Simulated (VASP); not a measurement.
Ba (bcc) is relaxed at rising pressure, each step from the one before. Symmetry mostly holds the structure type, and other phases were not tried. Real barium leaves the bcc structure under pressure, so the high-pressure rows describe a hypothetical bcc phase. The mesh follows the cell, and a change of mesh leaves a small step in the series.

```yaml
crystal:
  lattice:
    - [-2.44748, 2.44748, 2.44748]
    - [2.44748, -2.44748, 2.44748]
    - [2.44748, 2.44748, -2.44748]
  atoms:
    - { symbol: Ba, position: [0.00000, 0.00000, 0.00000] }
```

Calculation: PBEsol GGA, VASP's PBE PAW potentials (set 64) (plane waves; VASP). Settings: 500 eV cut-off, 11×11×11 Γ-centred mesh, first-order Methfessel-Paxton smearing of 0.10 eV, potentials Ba_sv.

Unless said otherwise, spin-orbit coupling is left out, though it shifts the bands of the heavy elements here.

```json
[
 {"P (GPa)": "0", "V (Å³/atom)": "58.64", "H − H(0) (eV/atom)": "0.000", "space group": "Im-3m", "gap on the mesh (eV)": "0.00", "k-mesh": "11×11×11"},
 {"P (GPa)": "5", "V (Å³/atom)": "41.76", "H − H(0) (eV/atom)": "1.517", "space group": "Im-3m", "gap on the mesh (eV)": "0.00", "k-mesh": "12×12×12"},
 {"P (GPa)": "10", "V (Å³/atom)": "34.92", "H − H(0) (eV/atom)": "2.700", "space group": "Im-3m", "gap on the mesh (eV)": "0.00", "k-mesh": "12×12×12"},
 {"P (GPa)": "20", "V (Å³/atom)": "28.45", "H − H(0) (eV/atom)": "4.648", "space group": "Im-3m", "gap on the mesh (eV)": "0.00", "k-mesh": "13×13×13"},
 {"P (GPa)": "30", "V (Å³/atom)": "24.88", "H − H(0) (eV/atom)": "6.296", "space group": "Im-3m", "gap on the mesh (eV)": "0.00", "k-mesh": "14×14×14"},
 {"P (GPa)": "45", "V (Å³/atom)": "22.41", "H − H(0) (eV/atom)": "8.500", "space group": "Im-3m", "gap on the mesh (eV)": "0.00", "k-mesh": "14×14×14"}
]
```

Pressures at which the relaxation failed are left out.
